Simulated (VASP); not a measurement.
```xyz
6
Lattice="4.4702 0.0000 0.0000 0.0000 4.4702 0.0000 0.0000 0.0000 2.9916" Properties=species:S:1:pos:R:3 pbc="T T T"
Mg     4.4702     0.0000     0.0000
Mg     2.2351     2.2351     1.4958
H      1.3603     1.3603     2.9916
H      3.5954     0.8748     1.4958
H      0.8748     3.5954     1.4958
H      3.1098     3.1098     0.0000
```

Calculation: PBEsol GGA, VASP's PBE PAW potentials (set 64) (plane waves; VASP). Settings: 480 eV cut-off, 8×8×10 Γ-centred mesh, Gaussian smearing of 0.050 eV, potentials Mg H.

Each row applies one change to this cell, which was relaxed at other settings and keeps the small stress of the first row; at a fixed cut-off the stress holds a Pulay part, so it need not integrate to ΔE exactly. Stress is in GPa, positive when the cell is compressed; gaps are those on the k-mesh, and 0.00 means metallic.

```csv
change,ΔE (meV/atom),σxx,σyy,σzz,"largest shear component, with its sign (GPa)",largest force (eV/Å),gap (eV)
none,0.0,0.04,0.04,0.51,0.00,0.001,3.56
isotropic strain of +0.5 % with the ions relaxed,0.0,-0.66,-0.66,-0.48,0.00,0.004,3.54
isotropic strain of -0.5 %,0.7,0.77,0.77,1.55,0.00,0.004,3.59
isotropic strain of +1.0 % with the ions relaxed,0.8,-1.32,-1.32,-1.39,0.00,0.000,3.51
isotropic strain of -1.0 % with the ions relaxed,2.3,1.56,1.56,2.64,0.00,0.000,3.61
isotropic strain of +1.5 % with the ions relaxed,2.2,-1.94,-1.94,-2.27,0.00,0.000,3.48
isotropic strain of -1.5 % with the ions relaxed,4.6,2.39,2.39,3.79,0.00,0.000,3.63
isotropic strain of +2.0 % with the ions relaxed,4.3,-2.52,-2.52,-3.09,0.00,0.000,3.45
isotropic strain of -2.0 % with the ions relaxed,7.8,3.27,3.27,5.01,0.00,0.000,3.66
isotropic strain of +2.5 % with the ions relaxed,7.1,-3.07,-3.07,-3.87,0.00,0.000,3.43
isotropic strain of -2.5 % with the ions relaxed,11.9,4.20,4.20,6.30,0.00,0.000,3.68
isotropic strain of +3.0 % with the ions relaxed,10.5,-3.59,-3.59,-4.61,0.00,0.000,3.40
isotropic strain of -3.0 % with the ions relaxed,17.0,5.19,5.19,7.66,0.00,0.000,3.70
```

Failed runs are left out, and for metals the shear rows, which the mesh's noise covers.

The compound is MgH2 in the rutile structure.
